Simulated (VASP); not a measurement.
Here is a VASP 6.6.1 calculation.

The input INCAR:

```
  PREC = Accurate
  ENCUT = 520
  EDIFF = 1E-6
  ISMEAR = 0
  SIGMA = 0.1
  LREAL = False
  LASPH = True
  NELM = 100
  ALGO = Normal
  ISIF = 2
  LWAVE = False
  LCHARG = False
  LDIPOL = True
  IDIPOL = 3
  DIPOL = 0.5 0.5 0.500
  GGA = PE
  IVDW = 12
  NBANDS = 38
```

KPOINTS

```
regular mesh
0
Gamma
  12 12 1
```

Contents of POSCAR:

```
LuAs
1.0
    3.8554890496      0.0000000000      0.0000000000
    0.0000000000      3.8554890496      0.0000000000
    0.0000000000      0.0000000000     32.6032750144
Lu As
2 2
Direct
    0.0000000000      0.0000000000      0.4610187553
    0.5000000000      0.5000000000      0.5389812014
    0.5000000000      0.5000000000      0.4515268198
    0.0000000000      0.0000000000      0.5484732234
```

Potentials or basis: VASP PAW PBE potentials, release 64 (Lu, As).

Run with:

```sh
$ cat potpaw_PBE.64/Lu/POTCAR potpaw_PBE.64/As/POTCAR > POTCAR
$ mpirun -np 1 vasp_std > vasp.out
```

Task: Estimate the dispersion energy per atom.

Result: -0.272 eV.

Task: Estimate the band gap on the k mesh.

Result: None (metal or under the smearing width).

Task: Estimate the largest force.

Result: 0.030 eV/Å.

Forces in eV/Å, atoms in the order of the input:
```
Lu   0.000  0.000 -0.015
Lu   0.000  0.000  0.015
As   0.000  0.000 -0.030
As   0.000  0.000  0.030
```

The run has no spin-orbit coupling, so splittings on Lu are missing.

The PBE+D3(BJ) single point behind this (4 atoms in its input) took 9.6 min (wall time) on one MPI rank of AMD EPYC 9R45 (Zen 5). The host was shared, so the time is rough.
